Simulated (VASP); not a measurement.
# SrO: what each functional gives, and what it costs

Wanted: bands and gap of SrO from one functional after another. The levels: LDA, PBE, r2SCAN, TB-mBJ, BLYP, LAK, HSE06, HSE03, r2SCAN-EpsX, PBE-EpsX, r2SCAN0 and PBE + SOC. LASPH is on for some levels and off for others; the table marks which. The start is a cell from a database of measured crystal structures.

Program: VASP 6.6.1. Level of theory: LDA; plane waves and PAW (Sr_sv, O), in the first sound run; inputs show where later runs differ. Results are calculated unless marked as measured.

The database entry behind the starting cell differs from later determinations by our own check (about 0.5 % short), so it need not match the best structure at ambient conditions.

## (1) Starting point

The structure is cubic, space group Fm-3m (No. 225). The conventional cell has a = 5.133 Å, b = 5.133 Å, c = 5.133 Å, α = 90.00°, β = 90.00°, γ = 90.00°. Nearest to Sr lie 6 O at 2.57 Å. Nearest to O lie 6 Sr at 2.57 Å. Farther neighbours and most contacts between anions are not listed.

Coordinates:

```cif
data_structure
_symmetry_space_group_name_H-M 'Fm-3m'
_symmetry_Int_Tables_number 225
_cell_length_a 5.1326
_cell_length_b 5.1326
_cell_length_c 5.1326
_cell_angle_alpha 90.000
_cell_angle_beta 90.000
_cell_angle_gamma 90.000
_cell_volume 135.21
loop_
_atom_site_label
_atom_site_type_symbol
_atom_site_symmetry_multiplicity
_atom_site_Wyckoff_symbol
_atom_site_fract_x
_atom_site_fract_y
_atom_site_fract_z
_atom_site_occupancy
Sr1 Sr 4 b 0.50000 0.00000 0.00000 1
O1 O 4 a 0.00000 0.00000 0.00000 1
```

## (2) Bands with LDA, k 5×5×5

The mesh alone shows little of the dispersion and can miss band extrema, so KPOINTS_OPT adds a path through the symmetry points after the self-consistent cycle. LDA, the lowest rung, knows the local density alone.

Input file INCAR:

```
SYSTEM = SrO
PREC = Accurate
ENCUT = 520
EDIFF = 1E-06
NELM = 100
ISMEAR = 0
SIGMA = 0.02
LREAL = .FALSE.
ALGO = Normal
GGA = CA
NBANDS = 20
LORBIT = 11
LWAVE = .FALSE.
LCHARG = .FALSE.
KPAR = 4
```

Input file POSCAR:

```
SrO
1.0
    0.0000000000      2.5663000000      2.5663000000
    2.5663000000      0.0000000000      2.5663000000
    2.5663000000      2.5663000000      0.0000000000
Sr O
1 1
Direct
    0.5000000000      0.5000000000      0.5000000000
    0.0000000000      0.0000000000      0.0000000000
```

Input file KPOINTS:

```
Automatic mesh
0
Gamma
5 5 5
0 0 0
```

Input file KPOINTS_OPT:

```
Line mode
16
Line-mode
Reciprocal
  0.00000000   0.00000000   0.00000000 GAMMA
  0.50000000   0.00000000   0.50000000 X

  0.50000000   0.00000000   0.50000000 X
  0.50000000   0.25000000   0.75000000 W

  0.50000000   0.25000000   0.75000000 W
  0.37500000   0.37500000   0.75000000 K

  0.37500000   0.37500000   0.75000000 K
  0.00000000   0.00000000   0.00000000 GAMMA

  0.00000000   0.00000000   0.00000000 GAMMA
  0.50000000   0.50000000   0.50000000 L

  0.50000000   0.50000000   0.50000000 L
  0.62500000   0.25000000   0.62500000 U

  0.62500000   0.25000000   0.62500000 U
  0.50000000   0.25000000   0.75000000 W

  0.50000000   0.25000000   0.75000000 W
  0.50000000   0.50000000   0.50000000 L

  0.50000000   0.50000000   0.50000000 L
  0.37500000   0.37500000   0.75000000 K

  0.62500000   0.25000000   0.62500000 U
  0.50000000   0.00000000   0.50000000 X
```

PAW data sets: Sr_sv and O (PBE family, release 64).

Run with:

```bash
> mpirun -np 4 vasp_std
```

Numbers of over 12 decimals in the logs are rounded to 6 here.

The program printed:

```text
[banner, memory and clock lines left out]
running    4 mpi-ranks, on    1 nodes
 distrk:  each k-point on    1 cores,    4 groups
 distr:  one band on    1 cores,    1 groups

 POSCAR found type information on POSCAR SrO
 POSCAR found :  2 types and       2 ions
|                                                                             |
|               ----> ADVICE to this user running VASP <----                  |
|                                                                             |
|     You enforced a specific xc type in the INCAR file but a different       |
|     [... a line on the potential file left out ...]
|     I HOPE YOU KNOW WHAT YOU ARE DOING!                                     |
|                                                                             |

 LDA part: xc-table for (Slater(with rela. corr.)+CA(PZ))
 , standard interpolation
 POSCAR, INCAR and KPOINTS ok, starting setup
 FFT: planning ... GRIDC
 FFT: planning ... GRID_SOFT
 FFT: planning ... GRID
 WAVECAR not read
 entering main loop
       N       E                     dE             d eps       ncg     rms          rms(c)
DAV:   1     0.617327546402E+02    0.61733E+02   -0.73042E+03   400   0.756E+02
DAV:   2    -0.120282011732E+02   -0.73761E+02   -0.68981E+02   504   0.184E+02
DAV:   3    -0.153960090524E+02   -0.33678E+01   -0.33287E+01   540   0.317E+01
DAV:   4    -0.154830194786E+02   -0.87010E-01   -0.86988E-01   540   0.373E+00
DAV:   5    -0.154835417032E+02   -0.52222E-03   -0.52222E-03   472   0.267E-01    0.176E+01
DAV:   6    -0.136677873231E+02    0.18158E+01   -0.32343E+00   432   0.139E+01    0.208E+01
DAV:   7    -0.134940313931E+02    0.17376E+00   -0.20228E-01   480   0.355E+00    0.126E+01
DAV:   8    -0.134454982159E+02    0.48533E-01   -0.16379E-01   544   0.278E+00    0.401E-01
DAV:   9    -0.134454368257E+02    0.61390E-04   -0.85825E-03   448   0.402E-01    0.238E-01
DAV:  10    -0.134451875380E+02    0.24929E-03   -0.23925E-04   468   0.132E-01    0.122E-01
DAV:  11    -0.134451606619E+02    0.26876E-04   -0.99610E-05   504   0.796E-02    0.342E-02
DAV:  12    -0.134451639973E+02   -0.33354E-05   -0.97652E-06   540   0.168E-02    0.404E-03
DAV:  13    -0.134451639746E+02    0.22729E-07   -0.34692E-07   240   0.374E-03
   1 F= -.13445164E+02 E0= -.13445164E+02  d E =-.168859E-48
 Start KPOINTS_OPT (optional k-point list driver)
k-point batch [1-10\160]
       N       E                     dE             ncg
DAV:   1    -0.847754185832E+03   -0.24816E+04      400
DAV:   2    -0.155365716442E+04   -0.70590E+03      492
DAV:   3    -0.158105266345E+04   -0.27395E+02      524
DAV:   4    -0.158229538058E+04   -0.12427E+01      580
DAV:   5    -0.158229683076E+04   -0.14502E-02      484
DAV:   6    -0.158229683807E+04   -0.73126E-05      544
DAV:   7    -0.158229683814E+04   -0.71210E-07      400
[...]
k-point batch [151-160\160]
       N       E                     dE             ncg
DAV:   1    -0.865250230399E+03   -0.73491E+04      408
DAV:   2    -0.157692472224E+04   -0.71167E+03      552
DAV:   3    -0.160384458123E+04   -0.26920E+02      556
DAV:   4    -0.160468700796E+04   -0.84243E+00      464
DAV:   5    -0.160469327742E+04   -0.62695E-02      492
DAV:   6    -0.160469337383E+04   -0.96413E-04      464
DAV:   7    -0.160469337552E+04   -0.16913E-05      448
DAV:   8    -0.160469337555E+04   -0.31530E-07      308
```

Wall time 40 s (4 MPI ranks of AMD EPYC 7R43, shared host); peak memory 0.49 GiB.

Lines that name or quote the potential files are left out of all logs, and their timing lines are given in words.

OUTCAR, selected parts (step 2):

```text
ion  position               nearest neighbor table
   1  0.500  0.500  0.500-   2 2.57   2 2.57   2 2.57   2 2.57   2 2.57   2 2.57
   2  0.000  0.000  0.000-   1 2.57   1 2.57   1 2.57   1 2.57   1 2.57   1 2.57

  LATTYP: Found a face centered cubic cell.
 ALAT       =     5.1326000000

 Subroutine GETGRP returns: Found 48 space group operations
 (whereof 48 operations were pure point group operations)

The static configuration has the point symmetry O_h .

 Found     10 irreducible k-points:

   k-points           NKPTS =     10   k-points in BZ     NKDIM =     10   number of bands    NBANDS=     20

   dimension x,y,z NGX =    28 NGY =   28 NGZ =   28
   dimension x,y,z NGXF=    56 NGYF=   56 NGZF=   56

   ENCUT  =  520.0 eV  38.22 Ry    6.18 a.u.   6.75  6.75  6.75*2*pi/ulx,y,z

   NELECT =      16.0000    total number of electrons

 k-points in reciprocal lattice and weights: Automatic mesh
   0.00000000  0.00000000  0.00000000       0.008
   0.20000000  0.00000000  0.00000000       0.064
   0.40000000  0.00000000  0.00000000       0.064
   0.20000000  0.20000000  0.00000000       0.048
   0.40000000  0.20000000  0.00000000       0.192
  -0.40000000  0.20000000  0.00000000       0.192
  -0.20000000  0.20000000  0.00000000       0.096
   0.40000000  0.40000000  0.00000000       0.048
  -0.40000000  0.40000000  0.00000000       0.096
  -0.40000000  0.40000000  0.20000000       0.192

 average (electrostatic) potential at core
       1 -36.2239       2 -70.6901

 E-fermi :   1.4860

 k-point     1 :       0.0000    0.0000    0.0000
  band No.  band energies     occupation
    ...
      4     -12.4872      2.00000
      5     -12.4872      2.00000
      6       1.2820      2.00000
      7       1.2820      2.00000
      8       1.2820      2.00000
      9       5.1172      0.00000
     10       7.3974      0.00000
     11       7.3974      0.00000
     12       7.3974      0.00000
     13       9.6367      0.00000
    ...

 k-point     2 :       0.2000    0.0000    0.0000
  band No.  band energies     occupation
    ...
      4     -12.5177      2.00000
      5     -11.8194      2.00000
      6       0.2912      2.00000
      7       0.8221      2.00000
      8       0.8221      2.00000
      9       6.6948      0.00000
     10       7.1711      0.00000
     11       8.1712      0.00000
     12       8.1712      0.00000
     13      10.6291      0.00000
    ...

 k-point     3 :       0.4000    0.0000    0.0000
  band No.  band energies     occupation
    ...
      4     -12.5658      2.00000
      5     -11.2668      2.00000
      6      -0.8142      2.00000
      7       0.2032      2.00000
      8       0.2032      2.00000
      9       7.5829      0.00000
     10       9.1322      0.00000
     11       9.7792      0.00000
     12       9.7792      0.00000
     13      12.6541      0.00000
    ...

  Total       -0.6471564     -0.6471564     -0.6471564      0.0000000      0.0000000     -0.0000000
  in kB      -30.6738001    -30.6738001    -30.6738001      0.0000000      0.0000000     -0.0000000
  external PRESSURE =     -30.6738001 kB  Pullay stress =       0.0000000 kB

  energy-cutoff  :      520.00
  volume of cell :       33.80
      direct lattice vectors                 reciprocal lattice vectors
     0.000000000  2.566300000  2.566300000    -0.194833028  0.194833028  0.194833028
     2.566300000  0.000000000  2.566300000     0.194833028 -0.194833028  0.194833028
     2.566300000  2.566300000  0.000000000     0.194833028  0.194833028 -0.194833028

 POSITION                                       TOTAL-FORCE (eV/Angst)
 -----------------------------------------------------------------------------------
      2.56630      2.56630      2.56630        -0.000000     -0.000000      0.000000
      0.00000      0.00000      0.00000         0.000000      0.000000     -0.000000
 -----------------------------------------------------------------------------------
    total drift:                                0.000000      0.000000      0.000000

  FREE ENERGIE OF THE ION-ELECTRON SYSTEM (eV)
  ---------------------------------------------------
  free  energy   TOTEN  =       -13.4451639746 eV

  energy  without entropy=      -13.4451639746  energy(sigma->0) =      -13.44516397

 total charge
# of ion       s       p       d       tot
------------------------------------------
    1        2.015   5.759   0.265   8.039
    2        1.540   3.397   0.000   4.936
--------------------------------------------------
tot          3.554   9.156   0.265  12.976

[... 3 further parts left out ...]
```

The PAW data sets were made with PBE, though LDA sets exist; this is a small mismatch. At this level the cell is under a tension of 3.1 GPa, so at these settings it is away from equilibrium.

Numbers from this step:

```yaml
scf_cycles: 13
electrons: 16
bands: 20
irreducible_k_points: 10
symmetry_operations: 48
free_energy_toten: -13.45 eV
fermi_energy: 1.486 eV
pressure: -3.067 GPa
metallic: no
least_gap_on_mesh_and_path: 3.093 eV
least_direct_gap_on_mesh_and_path: 3.173 eV
valence_top_at_k: 0, 0, 0
conduction_bottom_at_k: 0.5, 0, 0.5
least_direct_gap_at_k: 0.5, 0, 0.5
```

The electronic bands at the labelled points (eV, zero at the valence-band top; v1 is the highest filled band, c1 the lowest empty one):

```
          point     v3     v2     v1    c1    c2     c3     c4
              Γ   0.00   0.00   0.00  3.84  6.12   6.12   6.12
0.47 of the way  -1.37  -0.14  -0.14  4.38  5.68   8.20   8.20
              X  -0.42  -0.08  -0.08  3.09  7.80  10.22  10.23
0.47 of the way  -0.59  -0.44  -0.24  3.84  8.24   8.46  10.69
              W  -1.16  -0.44  -0.44  5.91  5.91   8.66  11.21
0.53 of the way  -1.08  -0.50  -0.46  4.94  7.17   8.70  10.73
              K  -0.98  -0.59  -0.47  4.65  7.82   8.77  10.20
0.53 of the way  -1.50  -0.88  -0.29  5.65  6.18   7.19   8.18
              Γ   0.00   0.00   0.00  3.84  6.12   6.12   6.12
0.47 of the way  -1.22  -0.58  -0.58  5.80  5.95   7.14   7.14
              L  -2.26  -1.17  -1.17  6.47  8.31   8.84   8.84
0.47 of the way  -1.80  -1.00  -0.90  6.22  7.12   9.15   9.45
              U  -0.98  -0.59  -0.47  4.65  7.82   8.77  10.20
0.47 of the way  -1.08  -0.50  -0.46  4.94  7.17   8.70  10.73
              W  -1.16  -0.44  -0.44  5.91  5.91   8.66  11.21
0.47 of the way  -1.57  -0.85  -0.76  6.24  6.53   9.26   9.61
              L  -2.26  -1.17  -1.17  6.47  8.31   8.84   8.84
0.47 of the way  -1.80  -1.00  -0.90  6.22  7.12   9.15   9.45
              K  -0.98  -0.59  -0.47  4.65  7.82   8.77  10.20
      jump to U  -0.98  -0.59  -0.47  4.65  7.82   8.77  10.20
0.47 of the way  -0.43  -0.41  -0.25  3.59  8.16   9.01  10.52
              X  -0.42  -0.08  -0.08  3.09  7.80  10.22  10.23
```

Of the projections kept (Sr, O), the largest for each band there; the rest of the weight can lie on other orbitals:

```
point      v3      v2      v1       c1       c2       c3       c4
    Γ  O 0.97  O 0.97  O 0.97  Sr 0.61  Sr 1.00  Sr 1.00  Sr 1.00
    X  O 0.83  O 0.93  O 0.93  Sr 1.00  Sr 0.81   O 0.53  Sr 1.00
    W  O 0.89  O 0.84  O 0.84  Sr 0.77  Sr 0.77  Sr 0.87  Sr 1.00
    K  O 0.86  O 0.89  O 0.83  Sr 0.81  Sr 0.70  Sr 0.82  Sr 1.00
    Γ  O 0.97  O 0.97  O 0.97  Sr 0.61  Sr 1.00  Sr 1.00  Sr 1.00
    L  O 0.81  O 0.86  O 0.86  Sr 0.50  Sr 0.88  Sr 0.85  Sr 0.85
```

The electronic bands as a text plot (rows in eV, shown from -2.3 to 8.4 only):

```
    8.1 |          +        +     +    + ++             +     ++
    7.7 |   +   +++ +   +    ++         +  +  ++       + +   +  +
    7.2 |      +         +     +      ++    ++  +     +   +++
    6.8 |  +           +  +++ +++    +               +
    6.4 |++   +      ++    + +  ++ ++ + +++++    +  +++++++
    5.9 |+   +            + +++ ++++++++          +++      +
    5.5 | +++        ++       ++     +       +   +          +
    5.0 |              + +                    + +            +
    4.6 | +++       +   +       +   +          +
    4.2 |    +                     +                          +
    3.7 |+    +    +             ++
    3.3 |      ++++                                            ++
    2.8 |
    2.4 |
    1.9 |
    1.5 |
    1.1 |
    0.6 |
    0.2 |*                       **
   -0.3 |************************* ***         ****          ****
   -0.7 | **    *   *   ***   ***   * **    *****  ***     ****
   -1.2 |   ****     ***** *****     *  ***** ******  ********
   -1.6 |                 ****        *     **      **     *
   -2.0 |                              *****          *****
         Γ       X    W  K        Γ      L     U  W     L   K|U X
```

The gap is 3.09 eV, indirect, from Γ to X.

(Continued in part 2 of 8.)

[Lines on the potential files, build, host, timing and source positions are cut from VASP's logs without a mark.]

[Logs are printed without paths, hosts, clocks, repeated set-up lines and the standing remarks that a program may print on its own settings, such as how far it seeks lower states.]

[Hosts, paths, dates, database ids (printed as entryN), source tags and the programs' standing remarks are cut or masked in the printed files.]

[A measured line is paired with the nearest computed mode of its activity, which favours agreement.]

[In band tables of VASP the shares of atoms and orbitals are scaled to a sum of 1 inside the atoms' spheres.]
